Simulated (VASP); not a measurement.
All values below come from r2SCAN+rVV10, VASP's PBE PAW potentials (set 64) (plane waves; VASP).

A VASP calculation is set up with these files.

### INCAR
```
SYSTEM=WS2 monolayer
PREC=Accurate; ENCUT=400; LREAL=.FALSE.
LASPH=.TRUE.
EDIFF=1E-6; NELM=100; ALGO=Normal
LMAXMIX=6; LMIXTAU=.TRUE.
ISMEAR=0; SIGMA=0.05
METAGGA=R2SCAN; LUSE_VDW=.TRUE.; BPARAM=11.95
CPARAM=0.0093
IBRION=2; NSW=60; ISIF=4
EDIFFG=-0.02
LWAVE=.FALSE.; LCHARG=.FALSE.
```

**KPOINTS**
```
Regular mesh
0
gamma
 7 7 1
0 0 0
```

### POSCAR
```
WS2 monolayer
1
    3.1536828729     0.0000000000     0.0000000000
   -1.5768414365     2.7311694617     0.0000000000
   -0.0000000000     0.0000000000    19.1092101993
W S
1 2
Direct
  0.6666670000   0.3333330000   0.5000000000
  0.3333330000   0.6666670000   0.5819822243
  0.3333330000   0.6666670000   0.4180177757
```

POTCAR, in this order: W_sv S (PBE.64 set). Program: vasp_std.

What VASP printed:

### OUTCAR
```
 ion  position               nearest neighbor table
   1  0.667  0.333  0.500-   2 2.40   3 2.40   2 2.40   3 2.40   2 2.40   3 2.40
   2  0.333  0.667  0.582-   1 2.40   1 2.40   1 2.40
   3  0.333  0.667  0.418-   1 2.40   1 2.40   1 2.40
  LATTYP: Found a hexagonal cell.
 ALAT       =     3.1536828729
 C/A-ratio  =     6.0593315718
 Subroutine PRICEL returns:
 Original cell was already a primitive cell.
 Subroutine GETGRP returns: Found 12 space group operations
The static configuration has the point symmetry D_3h.
The dynamic configuration has the point symmetry D_3h.
 Subroutine INISYM returns: Found 12 space group operations
 Subroutine IBZKPT returns following result:
 Found      8 irreducible k-points:

 Following reciprocal coordinates:
            Coordinates               Weight
  0.000000  0.000000  0.000000      1.000000
  0.142857 -0.000000  0.000000      6.000000
  0.285714 -0.000000  0.000000      6.000000
  0.428571 -0.000000  0.000000      6.000000
  0.142857  0.142857  0.000000      6.000000
  0.285714  0.142857  0.000000     12.000000
  0.428571  0.142857  0.000000      6.000000
...
```

**OSZICAR**
```
...
DAV:  31    -0.693760347506E+02    0.11715E-02   -0.23157E-04   340   0.956E-02    0.139E-01
DAV:  32    -0.693812078969E+02   -0.51731E-02   -0.94416E-04   272   0.222E-01    0.621E-02
DAV:  33    -0.693845194173E+02   -0.33115E-02   -0.31621E-04   280   0.152E-01    0.430E-02
DAV:  34    -0.693833436622E+02    0.11758E-02   -0.15067E-04   280   0.109E-01    0.242E-02
DAV:  35    -0.693879424631E+02   -0.45988E-02   -0.96333E-04   272   0.248E-01    0.161E-02
DAV:  36    -0.693879682453E+02   -0.25782E-04   -0.14370E-05   380   0.285E-02    0.231E-02
DAV:  37    -0.693883446822E+02   -0.37644E-03   -0.28510E-05   272   0.421E-02    0.216E-02
DAV:  38    -0.693884923168E+02   -0.14763E-03   -0.12819E-05   342   0.285E-02    0.289E-02
DAV:  39    -0.693885162933E+02   -0.23977E-04   -0.98718E-06   272   0.233E-02    0.247E-02
DAV:  40    -0.693888044054E+02   -0.28811E-03   -0.50448E-05   281   0.568E-02    0.183E-02
DAV:  41    -0.693889336530E+02   -0.12925E-03   -0.22326E-05   333   0.339E-02    0.135E-02
DAV:  42    -0.693889834307E+02   -0.49778E-04   -0.64047E-06   317   0.189E-02    0.101E-02
DAV:  43    -0.693889613708E+02    0.22060E-04   -0.15429E-04   315   0.856E-02    0.383E-03
DAV:  44    -0.693890221200E+02   -0.60749E-04   -0.21252E-05   272   0.408E-02    0.219E-03
DAV:  45    -0.693890352315E+02   -0.13112E-04   -0.45429E-05   305   0.505E-02    0.311E-03
DAV:  46    -0.693890158676E+02    0.19364E-04   -0.46206E-05   272   0.525E-02    0.269E-03
DAV:  47    -0.693889531089E+02    0.62759E-04   -0.34733E-05   281   0.499E-02    0.244E-03
DAV:  48    -0.693889566049E+02   -0.34960E-05   -0.89092E-06   272   0.275E-02    0.298E-03
DAV:  49    -0.693890252520E+02   -0.68647E-04   -0.18717E-05   272   0.395E-02    0.208E-03
DAV:  50    -0.693890505746E+02   -0.25323E-04   -0.66207E-06   322   0.223E-02    0.182E-03
DAV:  51    -0.693890516834E+02   -0.11088E-05   -0.51074E-07   234   0.662E-03    0.114E-03
DAV:  52    -0.693890513494E+02    0.33399E-06   -0.26935E-06   259   0.145E-02
   1 F= -.69389051E+02 E0= -.69389051E+02  d E =-.693891E+02
       N       E                     dE             d eps       ncg     rms          rms(c)
DAV:   1    -0.694009399944E+02   -0.11888E-01   -0.43309E-01   272   0.573E+00    0.680E-01
DAV:   2    -0.693959226274E+02    0.50174E-02   -0.48715E-02   304   0.159E+00    0.342E-01
DAV:   3    -0.693915036681E+02    0.44190E-02   -0.46582E-03   272   0.586E-01    0.175E-01
DAV:   4    -0.693908593585E+02    0.64431E-03   -0.33159E-03   343   0.444E-01    0.983E-02
DAV:   5    -0.693909182402E+02   -0.58882E-04   -0.51589E-04   272   0.224E-01    0.360E-02
DAV:   6    -0.693911590958E+02   -0.24086E-03   -0.37973E-04   272   0.168E-01    0.164E-02
DAV:   7    -0.693912515441E+02   -0.92448E-04   -0.17574E-04   272   0.117E-01    0.840E-03
DAV:   8    -0.693916130905E+02   -0.36155E-03   -0.29625E-04   325   0.138E-01    0.680E-03
DAV:   9    -0.693915327641E+02    0.80326E-04   -0.11539E-04   272   0.104E-01    0.402E-03
DAV:  10    -0.693915812938E+02   -0.48530E-04   -0.39841E-05   299   0.523E-02    0.307E-03
DAV:  11    -0.693916065193E+02   -0.25226E-04   -0.48348E-05   280   0.557E-02    0.139E-03
DAV:  12    -0.693916340533E+02   -0.27534E-04   -0.22588E-05   291   0.424E-02    0.124E-03
DAV:  13    -0.693916365367E+02   -0.24834E-05   -0.19416E-06   284   0.128E-02    0.522E-04
DAV:  14    -0.693916354469E+02    0.10898E-05   -0.28096E-06   216   0.193E-02    0.711E-04
DAV:  15    -0.693916401442E+02   -0.46973E-05   -0.21796E-06   216   0.174E-02    0.382E-04
DAV:  16    -0.693916411980E+02   -0.10538E-05   -0.86397E-07   206   0.107E-02    0.322E-04
DAV:  17    -0.693916408331E+02    0.36493E-06   -0.10795E-06   207   0.111E-02
   2 F= -.69391641E+02 E0= -.69391641E+02  d E =-.258948E-02
       N       E                     dE             d eps       ncg     rms          rms(c)
DAV:   1    -0.693975468423E+02   -0.59056E-02   -0.24920E-01   272   0.435E+00    0.519E-01
DAV:   2    -0.693943442071E+02    0.32026E-02   -0.28171E-02   296   0.122E+00    0.257E-01
DAV:   3    -0.693920970254E+02    0.22472E-02   -0.30718E-03   272   0.480E-01    0.133E-01
DAV:   4    -0.693916524818E+02    0.44454E-03   -0.19508E-03   344   0.336E-01    0.756E-02
DAV:   5    -0.693916653611E+02   -0.12879E-04   -0.31835E-04   272   0.169E-01    0.276E-02
DAV:   6    -0.693918685995E+02   -0.20324E-03   -0.24276E-04   272   0.132E-01    0.134E-02
DAV:   7    -0.693919343315E+02   -0.65732E-04   -0.10570E-04   272   0.916E-02    0.665E-03
DAV:   8    -0.693921380256E+02   -0.20369E-03   -0.17739E-04   307   0.112E-01    0.509E-03
DAV:   9    -0.693921238564E+02    0.14169E-04   -0.77479E-05   272   0.894E-02    0.293E-03
DAV:  10    -0.693921609791E+02   -0.37123E-04   -0.27409E-05   317   0.434E-02    0.234E-03
DAV:  11    -0.693921704222E+02   -0.94431E-05   -0.34563E-05   280   0.483E-02    0.100E-03
DAV:  12    -0.693921943766E+02   -0.23954E-04   -0.16526E-05   291   0.361E-02    0.101E-03
DAV:  13    -0.693921967848E+02   -0.24083E-05   -0.13417E-06   282   0.105E-02    0.417E-04
DAV:  14    -0.693921962067E+02    0.57808E-06   -0.14972E-06   207   0.142E-02
   3 F= -.69392196E+02 E0= -.69392196E+02  d E =-.314486E-02
       N       E                     dE             d eps       ncg     rms          rms(c)
DAV:   1    -0.693939634928E+02   -0.17667E-02   -0.23428E-01   272   0.320E+00    0.430E-01
DAV:   2    -0.693957674700E+02   -0.18040E-02   -0.15588E-02   273   0.918E-01    0.209E-01
DAV:   3    -0.693934412913E+02    0.23262E-02   -0.28172E-03   272   0.476E-01    0.121E-01
DAV:   4    -0.693930958702E+02    0.34542E-03   -0.86814E-04   272   0.234E-01    0.277E-02
DAV:   5    -0.693933135601E+02   -0.21769E-03   -0.23471E-04   272   0.166E-01    0.213E-02
DAV:   6    -0.693933241378E+02   -0.10578E-04   -0.52803E-05   272   0.750E-02    0.119E-02
DAV:   7    -0.693934357300E+02   -0.11159E-03   -0.69600E-05   272   0.718E-02    0.362E-03
DAV:   8    -0.693934871812E+02   -0.51451E-04   -0.28797E-05   272   0.603E-02    0.231E-03
DAV:   9    -0.693935417136E+02   -0.54532E-04   -0.27223E-05   272   0.454E-02    0.184E-03
DAV:  10    -0.693935671772E+02   -0.25464E-04   -0.10111E-05   272   0.292E-02    0.187E-03
DAV:  11    -0.693935503593E+02    0.16818E-04   -0.13216E-05   272   0.356E-02    0.840E-04
DAV:  12    -0.693935700404E+02   -0.19681E-04   -0.30285E-06   216   0.201E-02    0.607E-04
DAV:  13    -0.693935748878E+02   -0.48473E-05   -0.19353E-06   233   0.135E-02    0.376E-04
DAV:  14    -0.693935759857E+02   -0.10980E-05   -0.11591E-06   206   0.118E-02    0.780E-04
DAV:  15    -0.693935765049E+02   -0.51915E-06   -0.18999E-07   196   0.437E-03
   4 F= -.69393577E+02 E0= -.69393577E+02  d E =-.138030E-02
       N       E                     dE             d eps       ncg     rms          rms(c)
DAV:   1    -0.693936940651E+02   -0.11808E-03   -0.26902E-02   272   0.109E+00    0.148E-01
DAV:   2    -0.693934719553E+02    0.22211E-03   -0.22288E-03   272   0.367E-01    0.697E-02
DAV:   3    -0.693936568881E+02   -0.18493E-03   -0.77191E-04   272   0.249E-01    0.402E-02
DAV:   4    -0.693935019684E+02    0.15492E-03   -0.18595E-04   272   0.104E-01    0.102E-02
DAV:   5    -0.693936153867E+02   -0.11342E-03   -0.79925E-05   272   0.824E-02    0.663E-03
DAV:   6    -0.693936261997E+02   -0.10813E-04   -0.13759E-05   272   0.344E-02    0.413E-03
DAV:   7    -0.693936400668E+02   -0.13867E-04   -0.12505E-05   272   0.296E-02    0.153E-03
DAV:   8    -0.693936489386E+02   -0.88717E-05   -0.45002E-06   272   0.223E-02    0.749E-04
DAV:   9    -0.693936558602E+02   -0.69216E-05   -0.24641E-06   207   0.125E-02    0.575E-04
DAV:  10    -0.693936592037E+02   -0.33435E-05   -0.13828E-06   207   0.100E-02    0.630E-04
DAV:  11    -0.693936542521E+02    0.49516E-05   -0.21869E-06   208   0.146E-02    0.400E-04
DAV:  12    -0.693936599749E+02   -0.57228E-05   -0.90098E-07   205   0.938E-03    0.234E-04
DAV:  13    -0.693936602039E+02   -0.22901E-06   -0.20140E-07   216   0.468E-03
   5 F= -.69393660E+02 E0= -.69393660E+02  d E =-.146400E-02
```

OUTCAR:
```
------------------------ aborting loop because EDIFF is reached ----------------------------------------
  FORCE on cell =-STRESS in cart. coord.  units (eV):
  Direction    XX          YY          ZZ          XY          YZ          ZX
  --------------------------------------------------------------------------------------
  Total       -0.0527927     -0.0527927     -0.0356784      0.0000000      0.0000000      0.0000000
  in kB       -0.5138957     -0.5138957     -0.3473016      0.0000000      0.0000000      0.0000000
  external PRESSURE =      -0.4583643 kB  Pullay stress =       0.0000000 kB
  volume of cell :      164.59
      direct lattice vectors                 reciprocal lattice vectors
     3.174474127 -0.000000000 -0.000000000     0.315012805  0.181872729  0.000000000
    -1.587237063  2.749175214  0.000000000     0.000000000  0.363745459  0.000000000
    -0.000000000 -0.000000000 18.859717949     0.000000000 -0.000000000  0.053023062
 POSITION                                       TOTAL-FORCE (eV/Angst)
 -----------------------------------------------------------------------------------
      1.58724      0.91639      9.42986         0.000000      0.000000      0.000000
     -0.00000      1.83278     10.99253        -0.000000     -0.000000      0.000630
     -0.00000      1.83278      7.86719        -0.000000     -0.000000     -0.000630
 -----------------------------------------------------------------------------------
    total drift:                               -0.000182      0.000105      0.000000
  FREE ENERGIE OF THE ION-ELECTRON SYSTEM (eV)
  ---------------------------------------------------
  free  energy   TOTEN  =       -69.3936602039 eV

  energy  without entropy=      -69.3936602039  energy(sigma->0) =      -69.39366020

 reached required accuracy - stopping structural energy minimisation
```
(Selected blocks of OUTCAR.)

### CONTCAR
```
WS2 monolayer
   1.00000000000000
     3.1744741266474832   -0.0000000000020154   -0.0000000000000000
    -1.5872370633758166    2.7491752139639090    0.0000000000000000
    -0.0000000000000000   -0.0000000000000000   18.8597179489705944
  W               S
     1     2
Direct
     0.6666669999999968    0.3333330000000032    0.5000000000000000
     0.3333330000000032    0.6666669999999968    0.5828576130922979
     0.3333330000000032    0.6666669999999968    0.4171423869077021
```

OUTCAR:
```
 val. band max:       -1.8675841701   @ k =   0.0000   0.0000   0.0000

 cond. band min:       0.4185066135   @ k =   0.1429   0.1429   0.0000


 Fermi energy:        -1.5249699384

 k-point     1 :       0.0000    0.0000    0.0000
  band No.  band energies     occupation
      1     -77.7850      2.00000
      2     -41.3775      2.00000
      3     -41.2158      2.00000
      4     -41.2158      2.00000
      5     -17.3484      2.00000
      6     -15.6136      2.00000
      7      -8.5065      2.00000
      8      -4.8773      2.00000
      9      -4.8773      2.00000
     10      -4.0944      2.00000
     11      -3.5860      2.00000
     12      -3.5860      2.00000
     13      -1.8676      2.00000
     14       1.2614      0.00000
     15       1.2614      0.00000
     16       1.4100      0.00000
     17       1.4100      0.00000

 k-point     2 :       0.1429   -0.0000    0.0000
  band No.  band energies     occupation
      1     -77.7812      2.00000
      2     -41.3645      2.00000
      3     -41.2862      2.00000
      4     -41.2321      2.00000
      5     -17.0036      2.00000
      6     -15.4900      2.00000
      7      -8.1066      2.00000
      8      -5.6693      2.00000
      9      -4.9970      2.00000
     10      -4.5491      2.00000
     11      -4.0722      2.00000
     12      -3.3223      2.00000
     13      -2.1013      2.00000
     14       0.8212      0.00000
     15       1.1371      0.00000
     16       1.1802      0.00000
     17       1.8377      0.00000

 k-point     3 :       0.2857   -0.0000    0.0000
  band No.  band energies     occupation
      1     -77.7728      2.00000
      2     -41.4414      2.00000
      3     -41.3352      2.00000
      4     -41.2686      2.00000
      5     -16.1317      2.00000
      6     -15.1832      2.00000
      7      -7.6315      2.00000
      8      -6.6509      2.00000
      9      -6.2103      2.00000
     10      -4.8857      2.00000
     11      -3.8171      2.00000
...
```

The cell holds a wide vacuum, so values per volume refer to the whole cell. Unless said otherwise, spin-orbit coupling is left out, though it shifts the bands of the heavy elements here.

The cell is a sheet with vacuum, built from a generated structure. The 7 × 7 mesh misses the K point, where monolayer WS2 has its direct gap, so the band edges printed above are only those of the mesh: the indirect gap they suggest is an artefact, and too wide.
